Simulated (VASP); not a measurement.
# KF: screened Coulomb integrals of an active space by constrained RPA

KF, molecule in box, 2 atoms in the cell. PBE, constrained RPA for the effective Coulomb interaction; PAW potentials F_GW, K_sv_GW (PBE set).

Target states: HOMO-1 to LUMO+1; Empty bands asked for: 150; Cutoff of the response function (eV): 100.

## Input

INCAR.step1:
```
SYSTEM = KF
ENCUT = 420 ; PREC = Accurate
ISMEAR = -1 ; SIGMA = 0.02
LASPH = .True. ; EDIFF = 1E-7
GGA = PE ; ALGO = Normal
NELM = 150 ; LWAVE = .True.
LCHARG = .False.
```

INCAR.step2, as INCAR.step1 but for:
```
- ALGO = Normal
- NELM = 150
+ ALGO = Exact
+ NELM = 1
+ NBANDS = 158
+ LOPTICS = .True.
```

INCAR.step3:
```
ENCUT = 420
PREC = Accurate
ISMEAR = -1
SIGMA = 0.02
LASPH = T
GGA = PE
ALGO = CRPA
NBANDS = 160
ENCUTGW = 100
PRECFOCK = Fast
LOCALIZED_BASIS = BLOCH
LWAVE = F
LCHARG = F
NCRPA_BANDS = 7 8 9 10
NTARGET_STATES = 7 8 9 10
```

KPOINTS:
```
k-points
0
Gamma
  1 1 1
```

POSCAR:
```
KF
1.0
    7.3600000000      0.0000000000      0.0000000000
    0.0000000000      6.1600000000      0.0000000000
    0.0000000000      0.0000000000      6.4400000000
F K
1 1
Direct
    0.6265421200      0.4460551900      0.5727251600
    0.3734578800      0.5539448100      0.4272748400
```

Commands (each step's output is kept before the next begins):
```
cat potpaw_PBE.64/F_GW/POTCAR potpaw_PBE.64/K_sv_GW/POTCAR > POTCAR
cp INCAR.step1 INCAR
mpirun -np 4 vasp_std > vasp.out
cp INCAR.step2 INCAR
mpirun -np 4 vasp_std > vasp.out
cp INCAR.step3 INCAR
mpirun -np 4 vasp_std > vasp.out
```

## Result

- Screened Coulomb integral, mean over all pairs of target states (eV): 7.10
- Bare Coulomb integral, mean over all pairs (eV): 9.71

Target levels:

| State | Energy (eV) | Occupation |
|---|---|---|
| 1 | -4.20 | 1.00 |
| 2 | -4.18 | 1.00 |
| 3 | -1.02 | 0.00 |
| 4 | 1.81 | 0.00 |

Screened density-density integrals (eV):

| State | 1 | 2 | 3 | 4 |
|---|---|---|---|---|
| 1 | 12.93 | 11.11 | 5.28 | 5.36 |
| 2 | 11.11 | 12.94 | 5.27 | 5.35 |
| 3 | 5.28 | 5.27 | 5.79 | 5.67 |
| 4 | 5.36 | 5.35 | 5.67 | 5.91 |

Screened exchange integrals (eV):

| State | 1 | 2 | 3 | 4 |
|---|---|---|---|---|
| 1 | 12.93 | 0.91 | 0.03 | 0.02 |
| 2 | 0.91 | 12.94 | 0.03 | 0.03 |
| 3 | 0.03 | 0.03 | 5.79 | 0.75 |
| 4 | 0.02 | 0.03 | 0.75 | 5.91 |

Bare density-density integrals (eV):

| State | 1 | 2 | 3 | 4 |
|---|---|---|---|---|
| 1 | 21.74 | 19.82 | 5.73 | 5.87 |
| 2 | 19.82 | 21.78 | 5.72 | 5.86 |
| 3 | 5.73 | 5.72 | 6.50 | 6.36 |
| 4 | 5.87 | 5.86 | 6.36 | 6.61 |

Limits: the cutoff lies under the usual one of these potentials, so the numbers hold a basis-set error; states of equal energy are mixed arbitrarily, so only means over all pairs are fixed, not single integrals; states 3 and 4 reach far out, so the box's size bears on the integrals with them; the molecule sits in a small periodic box, and no larger one was tried.

VASP 6.6.1 took 137 s on 4 cores (Intel Xeon 6975P-C (Granite Rapids)), a shared host.
